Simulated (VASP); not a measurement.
# MnF2 with PBE + U: from relaxation to properties, part 9 of 13

Aim: relax MnF2 with PBE + U, compute its properties on that cell and hold them against experiment. The start is a cell from a database of measured crystal structures.

VASP 6.6.1, plane waves and PAW; the level of theory is named at each step.

Still holding for the runs below: The magnetic order is the lowest of the few collinear ones that converged above; longer or canted patterns were not tried.

So far, gap on the k-mesh (eV): step 2 (magnetic order: ferromagnetic) 2.75; step 3 (magnetic order: antiferromagnetic within the cell) 3.86; step 6 (magnetic order: antiferromagnetic, q = (1/2, 1/2, 0)) 3.53; step 8 (full relaxation (PBE + U)) 3.87; step 9 (second relaxation) 3.87. The relaxed cell has a = 4.967, c = 3.353 Å (conventional setting).

### Step 11. Band structure (PBE + U)

Level of this step: PBE, DFT+U (Mn d 5 eV), spin-polarised from an antiferromagnetic start; plane waves and PAW (Mn_pv, F) (VASP).

The mesh alone shows little of the dispersion and can miss band extrema, so KPOINTS_OPT adds a path through the symmetry points after the self-consistent cycle.

Contents of INCAR:

```
SYSTEM = MnF2
PREC = Accurate
ENCUT = 520
EDIFF = 1E-06
NELM = 100
ISMEAR = 0
SIGMA = 0.05
LREAL = .FALSE.
ALGO = Normal
GGA = PE
NBANDS = 46
ISPIN = 2
MAGMOM = 4.702 -4.702 -0.015 0.015 -0.015 0.015
LDAU = .TRUE.
LDAUTYPE = 2
LDAUL = 2 -1
LDAUU = 5 0
LDAUJ = 0 0
LDAUPRINT = 1
LASPH = .TRUE.
LMAXMIX = 4
LORBIT = 11
LWAVE = .FALSE.
LCHARG = .FALSE.
KPAR = 8
```

Contents of POSCAR:

```
MnF2
1.0
    4.9671837439      0.0000000000      0.0000000000
    0.0000000000      4.9671837439      0.0000000000
    0.0000000000      0.0000000000      3.3528814683
Mn F
2 4
Direct
    0.0000000000      0.0000000000      0.0000000000
    0.5000000000      0.5000000000      0.5000000000
    0.3049592447      0.3049592447      0.0000000000
    0.1950407553      0.8049592447      0.5000000000
    0.6950407553      0.6950407553      0.0000000000
    0.8049592447      0.1950407553      0.5000000000
```

Contents of KPOINTS:

```
Automatic mesh
0
Gamma
5 5 7
0 0 0
```

Contents of KPOINTS_OPT:

```
Line mode
16
Line-mode
Reciprocal
  0.00000000   0.00000000   0.00000000 GAMMA
  0.00000000   0.50000000   0.00000000 X

  0.00000000   0.50000000   0.00000000 X
  0.50000000   0.50000000   0.00000000 M

  0.50000000   0.50000000   0.00000000 M
  0.00000000   0.00000000   0.00000000 GAMMA

  0.00000000   0.00000000   0.00000000 GAMMA
  0.00000000   0.00000000   0.50000000 Z

  0.00000000   0.00000000   0.50000000 Z
  0.00000000   0.50000000   0.50000000 R

  0.00000000   0.50000000   0.50000000 R
  0.50000000   0.50000000   0.50000000 A

  0.50000000   0.50000000   0.50000000 A
  0.00000000   0.00000000   0.50000000 Z

  0.00000000   0.50000000   0.00000000 X
  0.00000000   0.50000000   0.50000000 R

  0.50000000   0.50000000   0.00000000 M
  0.50000000   0.50000000   0.50000000 A
```

PAW data sets: Mn_pv and F (PBE family, release 64).

The run is started by

```
$ mpirun -np 8 vasp_std
```

What it wrote:

```text
[... set-up lines as in an earlier step ...]
 entering main loop
       N       E                     dE             d eps       ncg     rms          rms(c)
DAV:   1     0.657636402117E+03    0.65764E+03   -0.29041E+04  4520   0.131E+03
DAV:   2     0.201993759713E+02   -0.63744E+03   -0.59433E+03  4456   0.409E+02
DAV:   3    -0.367265256540E+02   -0.56926E+02   -0.56104E+02  4912   0.134E+02
DAV:   4    -0.376135484164E+02   -0.88702E+00   -0.88580E+00  4866   0.180E+01
DAV:   5    -0.376238688928E+02   -0.10320E-01   -0.10320E-01  4704   0.190E+00    0.197E+01
DAV:   6    -0.362604138106E+02    0.13635E+01   -0.12258E+01  4902   0.276E+01    0.154E+01
DAV:   7    -0.372335716204E+02   -0.97316E+00   -0.16769E+00  4536   0.123E+01    0.916E+00
DAV:   8    -0.365510654702E+02    0.68251E+00   -0.43503E-01  4908   0.766E+00    0.678E+00
DAV:   9    -0.375697079757E+02   -0.10186E+01   -0.12792E-01  4644   0.419E+00    0.660E-01
DAV:  10    -0.375847641163E+02   -0.15056E-01   -0.38060E-02  4914   0.109E+00    0.425E-01
DAV:  11    -0.375851168026E+02   -0.35269E-03   -0.10290E-03  4662   0.282E-01    0.266E-01
DAV:  12    -0.375851213887E+02   -0.45861E-05   -0.14915E-03  4578   0.428E-01    0.185E-01
DAV:  13    -0.375854092962E+02   -0.28791E-03   -0.39254E-04  4662   0.118E-01    0.929E-02
DAV:  14    -0.375853778333E+02    0.31463E-04   -0.53192E-05  4812   0.774E-02    0.317E-02
DAV:  15    -0.375853823712E+02   -0.45379E-05   -0.18901E-05  4524   0.281E-02    0.602E-03
DAV:  16    -0.375853831121E+02   -0.74085E-06   -0.12555E-06  3914   0.109E-02
   1 F= -.37585383E+02 E0= -.37585383E+02  d E =-.617174E-18  mag=     0.0000
 Start KPOINTS_OPT (optional k-point list driver)
k-point batch [1-24\144]
       N       E                     dE             ncg
DAV:   1    -0.234060571160E+04   -0.16984E+05     4440
DAV:   2    -0.173123161657E+05   -0.14972E+05     4446
DAV:   3    -0.186728627504E+05   -0.13605E+04     5070
DAV:   4    -0.186955403258E+05   -0.22678E+02     4904
DAV:   5    -0.186958124122E+05   -0.27209E+00     4990
DAV:   6    -0.186958204090E+05   -0.79968E-02     4972
DAV:   7    -0.186958207583E+05   -0.34931E-03     5254
DAV:   8    -0.186958207753E+05   -0.16946E-04     3842
DAV:   9    -0.186958207761E+05   -0.83238E-06     3052
[...]
k-point batch [121-144\144]
       N       E                     dE             ncg
DAV:   1    -0.236682846944E+04   -0.43349E+05     4480
DAV:   2    -0.173603061037E+05   -0.14993E+05     4510
DAV:   3    -0.187242038092E+05   -0.13639E+04     5004
DAV:   4    -0.187473961299E+05   -0.23192E+02     4866
DAV:   5    -0.187476665389E+05   -0.27041E+00     4952
DAV:   6    -0.187476741263E+05   -0.75874E-02     4952
DAV:   7    -0.187476744465E+05   -0.32018E-03     5078
DAV:   8    -0.187476744609E+05   -0.14467E-04     3852
DAV:   9    -0.187476744616E+05   -0.67315E-06     2810
```

The job ended after 45 s (8 MPI ranks of AMD EPYC 9R45, shared host; peak memory 3.3 GiB).

OUTCAR, selected parts (step 11):

```text
   k-points           NKPTS =     24   k-points in BZ     NKDIM =     24   number of bands    NBANDS=     46

   NELECT =      54.0000    total number of electrons

atom =   1  type =  1  l = 2

 onsite density matrix

spin component  1

spin component  2

  0.0379  0.0000 -0.0211  0.0000  0.0000
  0.0000  0.0313  0.0000 -0.0186  0.0000
 -0.0211  0.0000  0.0262  0.0000 -0.0000
  0.0000 -0.0186  0.0000  0.0313  0.0000
  0.0000  0.0000 -0.0000  0.0000  0.0111

 occupancies and eigenvectors

  o =  0.0102  v =  0.0000  0.0000  0.0000  0.0000  0.0000 -0.6049  0.0000 -0.7963  0.0000 -0.0000      0.0000  0.0000  0.0000  0.0000  0.0000  0.0000  0.0000  0.0000  0.0000  0.0000
  o =  0.0111  v =  0.0000  0.0000  0.0000  0.0000  0.0000 -0.0000 -0.0000 -0.0000  0.0000  1.0000      0.0000  0.0000  0.0000  0.0000  0.0000  0.0000  0.0000  0.0000  0.0000  0.0000
  o =  0.0126  v =  0.0000  0.0000  0.0000  0.0000  0.0000  0.0000 -0.7071  0.0000 -0.7071 -0.0000      0.0000  0.0000  0.0000  0.0000  0.0000  0.0000  0.0000  0.0000  0.0000  0.0000
  o =  0.0499  v =  0.0000  0.0000  0.0000  0.0000  0.0000  0.0000  0.7071  0.0000 -0.7071  0.0000      0.0000  0.0000  0.0000  0.0000  0.0000  0.0000  0.0000  0.0000  0.0000  0.0000
  o =  0.0540  v =  0.0000  0.0000  0.0000  0.0000  0.0000 -0.7963  0.0000  0.6049  0.0000 -0.0000      0.0000  0.0000  0.0000  0.0000  0.0000  0.0000  0.0000  0.0000  0.0000  0.0000
  o =  0.9483  v = -0.5979  0.0000 -0.8015  0.0000 -0.0000  0.0000  0.0000  0.0000  0.0000  0.0000      0.0000  0.0000  0.0000  0.0000  0.0000  0.0000  0.0000  0.0000  0.0000  0.0000
  o =  0.9508  v =  0.0000 -0.7071 -0.0000 -0.7071  0.0000  0.0000  0.0000  0.0000  0.0000  0.0000      0.0000  0.0000  0.0000  0.0000  0.0000  0.0000  0.0000  0.0000  0.0000  0.0000
  o =  0.9509  v =  0.0000 -0.0000  0.0000 -0.0000 -1.0000  0.0000  0.0000  0.0000  0.0000  0.0000      0.0000  0.0000  0.0000  0.0000  0.0000  0.0000  0.0000  0.0000  0.0000  0.0000
  o =  0.9810  v =  0.0000  0.7071 -0.0000 -0.7071  0.0000  0.0000  0.0000  0.0000  0.0000  0.0000      0.0000  0.0000  0.0000  0.0000  0.0000  0.0000  0.0000  0.0000  0.0000  0.0000
  o =  0.9831  v = -0.8015  0.0000  0.5979  0.0000  0.0000  0.0000  0.0000  0.0000  0.0000  0.0000      0.0000  0.0000  0.0000  0.0000  0.0000  0.0000  0.0000  0.0000  0.0000  0.0000

atom =   2  type =  1  l = 2

 onsite density matrix

spin component  1

  0.0379  0.0000  0.0211  0.0000 -0.0000
  0.0000  0.0313  0.0000  0.0186  0.0000
  0.0211  0.0000  0.0262  0.0000 -0.0000
  0.0000  0.0186  0.0000  0.0313  0.0000
 -0.0000  0.0000 -0.0000  0.0000  0.0111

spin component  2

  0.9707  0.0000  0.0167  0.0000 -0.0000
  0.0000  0.9659  0.0000  0.0151  0.0000
  0.0167  0.0000  0.9607  0.0000  0.0000
  0.0000  0.0151  0.0000  0.9659  0.0000
 -0.0000  0.0000  0.0000  0.0000  0.9509

 occupancies and eigenvectors

  o =  0.0102  v = -0.6049  0.0000  0.7963 -0.0000  0.0000  0.0000  0.0000  0.0000  0.0000  0.0000      0.0000  0.0000  0.0000  0.0000  0.0000  0.0000  0.0000  0.0000  0.0000  0.0000
  o =  0.0111  v =  0.0000  0.0000 -0.0000 -0.0000  1.0000  0.0000  0.0000  0.0000  0.0000  0.0000      0.0000  0.0000  0.0000  0.0000  0.0000  0.0000  0.0000  0.0000  0.0000  0.0000
  o =  0.0126  v = -0.0000 -0.7071  0.0000  0.7071  0.0000  0.0000  0.0000  0.0000  0.0000  0.0000      0.0000  0.0000  0.0000  0.0000  0.0000  0.0000  0.0000  0.0000  0.0000  0.0000
  o =  0.0499  v =  0.0000  0.7071  0.0000  0.7071 -0.0000  0.0000  0.0000  0.0000  0.0000  0.0000      0.0000  0.0000  0.0000  0.0000  0.0000  0.0000  0.0000  0.0000  0.0000  0.0000
  o =  0.0540  v = -0.7963  0.0000 -0.6049  0.0000  0.0000  0.0000  0.0000  0.0000  0.0000  0.0000      0.0000  0.0000  0.0000  0.0000  0.0000  0.0000  0.0000  0.0000  0.0000  0.0000
  o =  0.9483  v =  0.0000  0.0000  0.0000  0.0000  0.0000 -0.5979  0.0000  0.8015  0.0000 -0.0000      0.0000  0.0000  0.0000  0.0000  0.0000  0.0000  0.0000  0.0000  0.0000  0.0000
  o =  0.9508  v =  0.0000  0.0000  0.0000  0.0000  0.0000  0.0000  0.7071 -0.0000 -0.7071 -0.0000      0.0000  0.0000  0.0000  0.0000  0.0000  0.0000  0.0000  0.0000  0.0000  0.0000
  o =  0.9509  v =  0.0000  0.0000  0.0000  0.0000  0.0000  0.0000  0.0000  0.0000 -0.0000  1.0000      0.0000  0.0000  0.0000  0.0000  0.0000  0.0000  0.0000  0.0000  0.0000  0.0000
  o =  0.9810  v =  0.0000  0.0000  0.0000  0.0000  0.0000  0.0000  0.7071  0.0000  0.7071  0.0000      0.0000  0.0000  0.0000  0.0000  0.0000  0.0000  0.0000  0.0000  0.0000  0.0000
  o =  0.9831  v =  0.0000  0.0000  0.0000  0.0000  0.0000 -0.8015  0.0000 -0.5979  0.0000  0.0000      0.0000  0.0000  0.0000  0.0000  0.0000  0.0000  0.0000  0.0000  0.0000  0.0000

 E-fermi :   0.8469

 spin component 1
 k-point     1 :       0.0000    0.0000    0.0000
  band No.  band energies     occupation
    ...
     23      -1.2655      1.00000
     24      -1.2160      1.00000
     25      -0.9122      1.00000
     26       0.0604      1.00000
     27       0.5221      1.00000
     28       4.4164      0.00000
     29       6.8600      0.00000
     30       7.4445      0.00000
     31       7.5403      0.00000
     32       8.1370      0.00000
    ...

 k-point     2 :       0.2000    0.0000    0.0000
  band No.  band energies     occupation
    ...
     23      -1.3351      1.00000
     24      -1.1891      1.00000
     25      -0.8590      1.00000
     26       0.1772      1.00000
     27       0.5326      1.00000
     28       4.8550      0.00000
     29       6.8791      0.00000
     30       7.4411      0.00000
     31       7.5300      0.00000
     32       8.0753      0.00000
    ...

  Total       -0.0066941     -0.0066941     -0.0560950     -0.0000000      0.0000000      0.0000000
  in kB       -0.1296466     -0.1296466     -1.0864158     -0.0000000      0.0000000      0.0000000
  external PRESSURE =      -0.4485697 kB  Pullay stress =       0.0000000 kB

 POSITION                                       TOTAL-FORCE (eV/Angst)
 -----------------------------------------------------------------------------------
      0.00000      0.00000      0.00000        -0.000000      0.000000     -0.000000
      2.48359      2.48359      1.67644        -0.000000      0.000000     -0.000000
      1.51479      1.51479      0.00000        -0.001815     -0.001815      0.000000
      0.96880      3.99838      1.67644         0.001815     -0.001815     -0.000000
      3.45240      3.45240      0.00000         0.001815      0.001815     -0.000000
      3.99838      0.96880      1.67644        -0.001815      0.001815     -0.000000
 -----------------------------------------------------------------------------------
    total drift:                                0.000000      0.000000     -0.000000

  FREE ENERGIE OF THE ION-ELECTRON SYSTEM (eV)
  ---------------------------------------------------
  free  energy   TOTEN  =       -37.5853831121 eV

  energy  without entropy=      -37.5853831121  energy(sigma->0) =      -37.58538311

[... 11 parts as in an earlier step ...]

[... 10 further parts left out ...]
```

This step gave:

```yaml
electronic_steps: 16
bands: 46
fermi_energy: 0.8469 eV
pressure: -0.04486 GPa
least_gap_on_mesh_and_path: 3.864 eV
least_direct_gap_on_mesh_and_path: 3.894 eV
valence_top_at_k: 0, 0.5, 0
```

Spin up. Electronic bands along the path, in eV, zero at the valence-band top; v1 is the highest filled band, c1 the lowest empty one:

```csv
point,v4,v3,v2,v1,c1,c2,c3,c4
Γ,-1.77,-1.46,-0.49,-0.03,3.86,6.31,6.89,6.99
0.53 of the way,-1.73,-1.39,-0.31,-0.01,4.61,6.34,6.89,6.97
X,-1.71,-1.35,-0.19,0.00,5.84,6.12,6.62,6.88
0.53 of the way,-1.73,-1.21,-0.50,-0.02,5.94,6.37,6.90,6.97
M,-1.76,-1.13,-0.81,-0.04,6.03,6.49,6.93,6.98
0.53 of the way,-1.70,-1.30,-0.27,-0.03,4.97,6.32,6.89,6.98
Γ,-1.77,-1.46,-0.49,-0.03,3.86,6.31,6.89,6.99
0.53 of the way,-1.53,-1.32,-0.53,-0.50,5.44,6.68,6.76,6.77
Z,-1.52,-1.12,-0.72,-0.52,6.63,6.65,6.71,7.38
0.53 of the way,-1.57,-1.21,-0.78,-0.28,6.63,6.65,6.86,7.30
R,-1.64,-1.30,-0.82,-0.11,6.63,6.64,6.96,7.25
0.47 of the way,-1.60,-1.32,-0.79,-0.17,6.64,6.67,6.97,7.24
A,-1.57,-1.36,-0.74,-0.25,6.65,6.70,6.98,7.23
0.47 of the way,-1.61,-1.26,-0.73,-0.11,6.65,6.65,6.96,7.22
Z,-1.52,-1.12,-0.72,-0.52,6.63,6.65,6.71,7.38
jump to X,-1.71,-1.35,-0.19,0.00,5.84,6.12,6.62,6.88
0.53 of the way,-1.48,-1.46,-0.57,-0.16,6.62,6.69,6.76,6.77
R,-1.64,-1.30,-0.82,-0.11,6.63,6.64,6.96,7.25
jump to M,-1.76,-1.13,-0.81,-0.04,6.03,6.49,6.93,6.98
0.47 of the way,-1.60,-1.30,-0.54,-0.36,6.61,6.82,6.83,6.84
A,-1.57,-1.36,-0.74,-0.25,6.65,6.70,6.98,7.23
```

Of the projections kept (Mn, F), the largest for each band there; the rest of the weight can lie on other orbitals:

```csv
point,v4,v3,v2,v1,c1,c2,c3,c4
Γ,Mn 0.84,Mn 0.78,Mn 0.71,Mn 0.61,Mn 0.66,Mn 0.98,Mn 0.94,Mn 0.99
X,Mn 0.79,Mn 0.70,Mn 0.62,Mn 0.60,Mn 0.51,Mn 0.84,Mn 0.81,Mn 0.96
M,Mn 0.84,Mn 0.56,Mn 0.79,Mn 0.61,Mn 0.83,Mn 0.98,Mn 0.96,Mn 0.98
Γ,Mn 0.84,Mn 0.78,Mn 0.71,Mn 0.61,Mn 0.66,Mn 0.98,Mn 0.94,Mn 0.99
Z,Mn 0.64,Mn 0.61,Mn 0.67,Mn 0.73,Mn 0.92,Mn 0.96,Mn 0.93,Mn 0.95
R,Mn 0.67,Mn 0.67,Mn 0.71,Mn 0.62,Mn 0.94,Mn 0.98,Mn 0.97,Mn 0.93
```

Spin down. The electronic bands at the labelled points (eV, zero at the valence-band top; v1 is the highest filled band, c1 the lowest empty one):

```csv
point,v4,v3,v2,v1,c1,c2,c3,c4
Γ,-1.77,-1.46,-0.49,-0.03,3.86,6.31,6.89,6.99
0.53 of the way,-1.73,-1.39,-0.31,-0.01,4.61,6.34,6.89,6.97
X,-1.71,-1.35,-0.19,0.00,5.84,6.12,6.62,6.88
0.53 of the way,-1.73,-1.21,-0.50,-0.02,5.94,6.37,6.90,6.97
M,-1.76,-1.13,-0.81,-0.04,6.03,6.49,6.93,6.98
0.53 of the way,-1.76,-1.29,-0.55,0.00,4.89,6.39,6.89,6.96
Γ,-1.77,-1.46,-0.49,-0.03,3.86,6.31,6.89,6.99
0.53 of the way,-1.53,-1.32,-0.53,-0.50,5.44,6.68,6.76,6.77
Z,-1.52,-1.12,-0.72,-0.52,6.63,6.65,6.71,7.38
0.53 of the way,-1.57,-1.21,-0.78,-0.28,6.63,6.65,6.86,7.30
R,-1.64,-1.30,-0.82,-0.11,6.63,6.64,6.96,7.25
0.47 of the way,-1.60,-1.32,-0.79,-0.17,6.64,6.67,6.97,7.24
A,-1.57,-1.36,-0.74,-0.25,6.65,6.70,6.98,7.23
0.47 of the way,-1.55,-1.27,-0.83,-0.36,6.62,6.67,6.89,7.31
Z,-1.52,-1.12,-0.72,-0.52,6.63,6.65,6.71,7.38
jump to X,-1.71,-1.35,-0.19,0.00,5.84,6.12,6.62,6.88
0.53 of the way,-1.48,-1.46,-0.57,-0.16,6.62,6.69,6.76,6.77
R,-1.64,-1.30,-0.82,-0.11,6.63,6.64,6.96,7.25
jump to M,-1.76,-1.13,-0.81,-0.04,6.03,6.49,6.93,6.98
0.47 of the way,-1.60,-1.30,-0.54,-0.36,6.61,6.82,6.83,6.84
A,-1.57,-1.36,-0.74,-0.25,6.65,6.70,6.98,7.23
```

Of the projections kept (Mn, F), the largest for each band there; the rest of the weight can lie on other orbitals:

```csv
point,v4,v3,v2,v1,c1,c2,c3,c4
Γ,Mn 0.84,Mn 0.78,Mn 0.71,Mn 0.61,Mn 0.66,Mn 0.98,Mn 0.94,Mn 0.99
X,Mn 0.79,Mn 0.70,Mn 0.62,Mn 0.60,Mn 0.51,Mn 0.84,Mn 0.81,Mn 0.96
M,Mn 0.84,Mn 0.56,Mn 0.79,Mn 0.61,Mn 0.83,Mn 0.98,Mn 0.96,Mn 0.98
Γ,Mn 0.84,Mn 0.78,Mn 0.71,Mn 0.61,Mn 0.66,Mn 0.98,Mn 0.94,Mn 0.99
Z,Mn 0.64,Mn 0.61,Mn 0.67,Mn 0.73,Mn 0.92,Mn 0.96,Mn 0.93,Mn 0.95
R,Mn 0.67,Mn 0.67,Mn 0.71,Mn 0.62,Mn 0.94,Mn 0.98,Mn 0.97,Mn 0.93
```

The path finds the gap of the mesh within 0.02 eV, so the mesh comes close to both band edges.

(Part 9 of 13 ends here.)

[Lines on the potential files, build, host, timing and source positions are cut from VASP's logs without a mark.]

[Logs are printed without paths, hosts, clocks, repeated set-up lines and the standing remarks that a program may print on its own settings, such as how far it seeks lower states.]

[Hosts, paths, dates, database ids (printed as entryN), source tags and the programs' standing remarks are cut or masked in the printed files.]

[A measured line is paired with the nearest computed mode of its activity, which favours agreement.]

[In band tables of VASP the shares of atoms and orbitals are scaled to a sum of 1 inside the atoms' spheres.]
